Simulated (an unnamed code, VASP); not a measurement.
# SnCl2: VASP beside the unnamed code

One calculation is typed for both programs; each brings its own data sets. How far apart do they land? The cell is taken from a series of runs on this material, whose earlier steps may have relaxed, scaled, displaced or heated it; both programs get it as it stands.

Method: plane waves, with VASP 6.6.1 beside it; LDA, in the unnamed code.

### 1. Set-up

The cell holds 3 atoms: 1 Sn and 2 Cl. Its edges and angles: a = 4.136 Å, b = 4.136 Å, c = 29.200 Å, α = 90.0°, β = 90.0°, γ = 120.0°. Vacuum lies along c.

### 2. VASP: zone-centre phonons, LDA

Second derivatives magnify differences that forces hide, and they need a tight electronic threshold.

Lines of VASP's logs that name or quote its potential files are left out.

Contents of INCAR:

```
SYSTEM = SnCl2
PREC = Accurate
ENCUT = 500
EDIFF = 1E-08
NELM = 120
ISMEAR = 0
SIGMA = 0.01
LREAL = .FALSE.
ALGO = Normal
GGA = PW92
NBANDS = 20
LORBIT = 11
LWAVE = .FALSE.
LCHARG = .FALSE.
ISIF = 2
IBRION = 8
LEPSILON = .TRUE.
LASPH = .TRUE.
GGA_COMPAT = .FALSE.
EFERMI = MIDGAP
NELMDL = -8
KPAR = 2
```

Contents of POSCAR:

```
SnCl2
1.0
    4.1359134386      0.0000000000      0.0000000000
   -2.0679567193      3.5818061056      0.0000000000
    0.0000000000      0.0000000000     29.2000000000
Sn Cl
1 2
Direct
    0.0000000000      0.0000000000      0.3424657534
    0.3333333333      0.6666666667      0.3934220524
    0.6666666667      0.3333333333      0.2915094544
```

Contents of KPOINTS:

```
Automatic mesh
0
Gamma
6 6 1
0 0 0
```

The projector-augmented-wave data sets are Sn_d and Cl (LDA family, release 64).

The run is started by

```
> mpirun -np 2 vasp_std
```

Numbers of over 12 decimals in the logs are rounded to 6 here.

The program printed:

```text
[banner, memory and clock lines left out]
running    2 mpi-ranks, on    1 nodes
 distrk:  each k-point on    1 cores,    2 groups
 distr:  one band on    1 cores,    1 groups

 POSCAR found type information on POSCAR SnCl
 POSCAR found :  2 types and       3 ions
|                                                                             |
|               ----> ADVICE to this user running VASP <----                  |
|                                                                             |
|     You enforced a specific xc type in the INCAR file but a different       |
|     [... a line on the potential file left out ...]
|     I HOPE YOU KNOW WHAT YOU ARE DOING!                                     |
|                                                                             |

 LDA part: xc-table for (Slater(with rela. corr.)+PW92), standard interpolation
 POSCAR, INCAR and KPOINTS ok, starting setup
 FFT: planning ... GRIDC
 FFT: planning ... GRID_SOFT
 FFT: planning ... GRID
 WAVECAR not read
 entering main loop
       N       E                     dE             d eps       ncg     rms          rms(c)
DAV:   1     0.215862196672E+03    0.21586E+03   -0.10845E+04   336   0.999E+02
DAV:   2     0.261701642234E+02   -0.18969E+03   -0.18416E+03   384   0.221E+02
DAV:   3    -0.108410494516E+02   -0.37011E+02   -0.36700E+02   356   0.101E+02
DAV:   4    -0.120624187502E+02   -0.12214E+01   -0.12186E+01   352   0.245E+01
DAV:   5    -0.120938161627E+02   -0.31397E-01   -0.31393E-01   352   0.428E+00
DAV:   6    -0.120950070650E+02   -0.11909E-02   -0.11909E-02   372   0.834E-01
DAV:   7    -0.120950797540E+02   -0.72689E-04   -0.72689E-04   400   0.179E-01
DAV:   8    -0.120950801793E+02   -0.42533E-06   -0.42513E-06   372   0.143E-02    0.582E+00
DAV:   9    -0.116579321791E+02    0.43715E+00   -0.11950E+00   416   0.684E+00    0.356E+00
DAV:  10    -0.116349817801E+02    0.22950E-01   -0.22180E-01   324   0.234E+00    0.128E+00
DAV:  11    -0.116313300150E+02    0.36518E-02   -0.30589E-02   308   0.132E+00    0.184E-01
DAV:  12    -0.116312753448E+02    0.54670E-04   -0.20189E-03   340   0.311E-01    0.897E-02
DAV:  13    -0.116314153444E+02   -0.14000E-03   -0.24682E-04   352   0.771E-02    0.482E-02
DAV:  14    -0.116316127331E+02   -0.19739E-03   -0.84363E-05   368   0.557E-02    0.990E-03
[...]
DAV:  22    -0.116319382271E+02   -0.54556E-06   -0.43664E-08   296   0.102E-03    0.446E-04
DAV:  23    -0.116319384683E+02   -0.24123E-06   -0.15020E-08   272   0.556E-04    0.199E-04
DAV:  24    -0.116319385502E+02   -0.81904E-07   -0.16599E-09   288   0.433E-04    0.171E-04
DAV:  25    -0.116319387564E+02   -0.20620E-06   -0.28136E-09   224   0.230E-04    0.129E-04
DAV:  26    -0.116319388227E+02   -0.66314E-07    0.20299E-10   232   0.105E-04    0.136E-04
DAV:  27    -0.116319388810E+02   -0.58232E-07    0.55013E-10   208   0.606E-05    0.463E-05
DAV:  28    -0.116319389042E+02   -0.23190E-07    0.57700E-10   216   0.723E-05    0.523E-05
DAV:  29    -0.116319389078E+02   -0.36734E-08    0.70238E-10   208   0.385E-05
   1 F= -.11631939E+02 E0= -.11631939E+02  d E =0.000000E+00
 Linear response reoptimize wavefunctions to high precision
DAV:   1    -0.116319389133E+02   -0.54797E-08    0.72099E-10   224   0.265E-05
DAV:   2    -0.116319389132E+02    0.78217E-10    0.76040E-10   208   0.934E-06
 Linear response G [H, r] |phi>, progress :
  Direction:   1
       N       E                     dE             d eps       ncg     rms
RMM:   1    -0.749032888422E+02   -0.74903E+02    0.46506E+02   411   0.216E+02
RMM:   2    -0.882810342262E+02   -0.13378E+02   -0.63571E+01   567   0.411E+01
RMM:   3    -0.890049091095E+02   -0.72387E+00   -0.27980E+00   546   0.118E+01
RMM:   4    -0.890201605325E+02   -0.15251E-01   -0.23366E-01   577   0.333E+00
RMM:   5    -0.890236226710E+02   -0.34621E-02   -0.55854E-02   615   0.114E+00
RMM:   6    -0.890227477739E+02    0.87490E-03   -0.59418E-03   608   0.416E-01
RMM:   7    -0.890228738216E+02   -0.12605E-03   -0.16562E-03   624   0.156E-01
RMM:   8    -0.890228801404E+02   -0.63188E-05    0.20310E-04   624   0.632E-02
RMM:   9    -0.890228841958E+02   -0.40554E-05    0.59563E-04   629   0.245E-02
[...]
RMM:   4    -0.247357938311E+00    0.43918E-01   -0.97003E-02   542   0.119E+00    0.525E-01
RMM:   5    -0.218287077401E+00    0.29071E-01   -0.25558E-02   515   0.613E-01    0.234E-01
RMM:   6    -0.209671806174E+00    0.86153E-02   -0.61118E-03   539   0.313E-01    0.155E-01
RMM:   7    -0.206109622217E+00    0.35622E-02   -0.46121E-03   548   0.283E-01    0.465E-02
RMM:   8    -0.206449703090E+00   -0.34008E-03   -0.17758E-03   556   0.141E-01    0.327E-02
RMM:   9    -0.206757438105E+00   -0.30774E-03   -0.31272E-04   537   0.642E-02    0.205E-02
RMM:  10    -0.207061553330E+00   -0.30412E-03   -0.27050E-04   549   0.480E-02    0.116E-02
RMM:  11    -0.207194154718E+00   -0.13260E-03   -0.25106E-04   547   0.221E-02    0.533E-03
RMM:  12    -0.207131984208E+00    0.62171E-04   -0.47873E-05   557   0.196E-02    0.510E-03
RMM:  13    -0.207133505227E+00   -0.15210E-05    0.39435E-05   562   0.763E-03    0.247E-03
RMM:  14    -0.207092813100E+00    0.40692E-04    0.24899E-05   573   0.637E-03    0.766E-04
RMM:  15    -0.207084157937E+00    0.86552E-05    0.15176E-05   585   0.205E-03    0.713E-04
[...]
RMM:  12    -0.219287278426E+00    0.21209E-07   -0.39444E-08  1103   0.990E-05    0.353E-06
RMM:  13    -0.219287305583E+00   -0.27157E-07   -0.27719E-08  1069   0.540E-05    0.824E-07
RMM:  14    -0.219287309407E+00   -0.38242E-08   -0.77089E-09  1073   0.310E-05    0.883E-07
 first order change of Fermi-energy   0.10841E-04
 force on displaced ion       1 direction 1 :  -0.913   0.000   0.000
 Born effective charge ion    1 direction 1 :   4.217   0.000   0.000
 Linear response progress:
  Degree of freedom:   2/  4
       N       E                     dE             d eps       ncg     rms          rms(c)
RMM:   1    -0.238037971249E+00   -0.23804E+00    0.27361E-01   393   0.986E+00
RMM:   2    -0.242231412893E+00   -0.41934E-02   -0.16209E-02   508   0.813E-01    0.149E-01
RMM:   3    -0.241616741762E+00    0.61467E-03   -0.17891E-03   555   0.253E-01    0.119E-01
RMM:   4    -0.241534856450E+00    0.81885E-04   -0.20901E-04   547   0.936E-02    0.686E-02
RMM:   5    -0.241571739806E+00   -0.36883E-04   -0.82666E-05   556   0.503E-02    0.170E-02
RMM:   6    -0.241642046576E+00   -0.70307E-04   -0.88533E-06   580   0.175E-02    0.638E-03
RMM:   7    -0.241676164887E+00   -0.34118E-04   -0.15227E-06   555   0.684E-03    0.167E-03
RMM:   8    -0.241676945533E+00   -0.78065E-06   -0.12766E-06   553   0.420E-03    0.726E-04
RMM:   9    -0.241681149349E+00   -0.42038E-05   -0.16754E-07   584   0.145E-03    0.468E-04
RMM:  10    -0.241685615505E+00   -0.44662E-05   -0.34725E-07   532   0.163E-03    0.312E-04
RMM:  11    -0.241685137310E+00    0.47820E-06    0.13002E-10   567   0.694E-04    0.120E-04
RMM:  12    -0.241684763768E+00    0.37354E-06   -0.24254E-07   560   0.493E-04    0.665E-05
RMM:  13    -0.241684044082E+00    0.71969E-06    0.21394E-07   553   0.378E-04    0.573E-05
RMM:  14    -0.241684529798E+00   -0.48572E-06   -0.21744E-07   563   0.311E-04    0.317E-05
RMM:  15    -0.241684434144E+00    0.95654E-07   -0.11559E-07   598   0.839E-05    0.154E-05
RMM:  16    -0.241684504255E+00   -0.70111E-07    0.61167E-08   551   0.114E-04    0.792E-06
RMM:  17    -0.241684480051E+00    0.24204E-07   -0.19567E-08   567   0.400E-05    0.555E-06
RMM:  18    -0.241684443546E+00    0.36505E-07    0.36715E-08   539   0.460E-05    0.285E-06
RMM:  19    -0.241684455468E+00   -0.11922E-07   -0.65360E-08   557   0.100E-05    0.124E-06
RMM:  20    -0.241684461112E+00   -0.56435E-08    0.21978E-09   509   0.136E-05    0.636E-07
 first order change of Fermi-energy   0.29312E-03
 force on displaced ion       1 direction 3 :  -0.000  -0.000  -7.310
 Born effective charge ion    1 direction 3 :   0.000  -0.000   0.566
 Linear response progress:
  Degree of freedom:   3/  4
       N       E                     dE             d eps       ncg     rms          rms(c)
RMM:   1    -0.186808064207E+00   -0.18681E+00    0.30681E-02  1807   0.226E+00
RMM:   2    -0.186217937685E+00    0.59013E-03   -0.33071E-03  1461   0.435E-01    0.825E-02
RMM:   3    -0.186584834127E+00   -0.36690E-03   -0.30176E-04  1450   0.137E-01    0.339E-02
RMM:   4    -0.186868835335E+00   -0.28400E-03   -0.10644E-04  1465   0.669E-02    0.964E-03
RMM:   5    -0.186913356069E+00   -0.44521E-04   -0.21062E-05  1568   0.298E-02    0.483E-03
RMM:   6    -0.186894710959E+00    0.18645E-04   -0.39863E-06  1591   0.102E-02    0.147E-03
RMM:   7    -0.186899292246E+00   -0.45813E-05   -0.83425E-07  1629   0.480E-03    0.105E-03
RMM:   8    -0.186902377366E+00   -0.30851E-05   -0.19192E-07  1564   0.137E-03    0.417E-04
RMM:   9    -0.186902285238E+00    0.92128E-07    0.34681E-06  1636   0.580E-04    0.843E-05
RMM:  10    -0.186902597176E+00   -0.31194E-06    0.94632E-07  1624   0.194E-04    0.117E-05
RMM:  11    -0.186902603350E+00   -0.61738E-08    0.96045E-07  1697   0.591E-05    0.579E-06
RMM:  12    -0.186902585654E+00    0.17696E-07    0.87278E-08  1604   0.299E-05    0.355E-06
RMM:  13    -0.186902596612E+00   -0.10957E-07    0.38096E-09  1621   0.155E-05    0.759E-07
RMM:  14    -0.186902590234E+00    0.63778E-08    0.43075E-09  1268   0.927E-06    0.268E-07
 first order change of Fermi-energy   0.34861E-04
 force on displaced ion       2 direction 1 :  -1.775   0.000   0.000
 Born effective charge ion    2 direction 1 :  -2.110   0.000  -0.000
 Linear response progress:
  Degree of freedom:   4/  4
       N       E                     dE             d eps       ncg     rms          rms(c)
RMM:   1    -0.223419161123E+00   -0.22342E+00    0.15720E-02   618   0.226E+00
RMM:   2    -0.222510481615E+00    0.90868E-03   -0.31980E-03   531   0.430E-01    0.135E-01
RMM:   3    -0.222596534990E+00   -0.86053E-04   -0.39885E-04   500   0.154E-01    0.694E-02
RMM:   4    -0.222703542437E+00   -0.10701E-03   -0.14620E-04   565   0.715E-02    0.260E-02
RMM:   5    -0.222707660845E+00   -0.41184E-05   -0.29242E-05   548   0.342E-02    0.917E-03
RMM:   6    -0.222656369442E+00    0.51291E-04   -0.68426E-06   522   0.159E-02    0.298E-03
RMM:   7    -0.222642071406E+00    0.14298E-04   -0.12892E-06   555   0.790E-03    0.128E-03
RMM:   8    -0.222640957519E+00    0.11139E-05   -0.73600E-07   529   0.373E-03    0.652E-04
RMM:   9    -0.222636294279E+00    0.46632E-05   -0.78600E-07   522   0.229E-03    0.296E-04
RMM:  10    -0.222631352588E+00    0.49417E-05   -0.15721E-06   557   0.121E-03    0.166E-04
RMM:  11    -0.222628185492E+00    0.31671E-05   -0.22457E-06   567   0.940E-04    0.114E-04
RMM:  12    -0.222627906776E+00    0.27872E-06   -0.15277E-06   556   0.573E-04    0.464E-05
RMM:  13    -0.222627555584E+00    0.35119E-06    0.11766E-06   541   0.258E-04    0.325E-05
RMM:  14    -0.222627472134E+00    0.83449E-07    0.23041E-07   558   0.282E-04    0.219E-05
RMM:  15    -0.222627444977E+00    0.27157E-07    0.13682E-07   566   0.890E-05    0.119E-05
RMM:  16    -0.222627379045E+00    0.65933E-07   -0.71324E-08   538   0.790E-05    0.627E-06
RMM:  17    -0.222627344004E+00    0.35041E-07   -0.44673E-08   547   0.505E-05    0.459E-06
RMM:  18    -0.222627331460E+00    0.12543E-07    0.25188E-08   540   0.422E-05    0.324E-06
RMM:  19    -0.222627328360E+00    0.30999E-08   -0.14674E-07   546   0.132E-05    0.164E-06
RMM:  20    -0.222627337598E+00   -0.92373E-08    0.11085E-08   528   0.161E-05    0.101E-06
 first order change of Fermi-energy  -0.98348E+00
 force on displaced ion       2 direction 3 :  -0.000  -0.000  -3.867
 Born effective charge ion    2 direction 3 :   0.000   0.000  -0.283
 Born effective charges drift removed
 Linear response finished
```

[end of part 1 of 2]

[Lines on the potential files, build, host, timing and source positions are cut from VASP's logs without a mark.]

[Logs are printed without paths, hosts, clocks, repeated set-up lines and the standing remarks that a program may print on its own settings, such as how far it seeks lower states.]

[Hosts, paths, dates, database ids (printed as entryN), source tags and the programs' standing remarks are cut or masked in the printed files.]

[VASP runs that did not converge can be left out without a line of their own.]
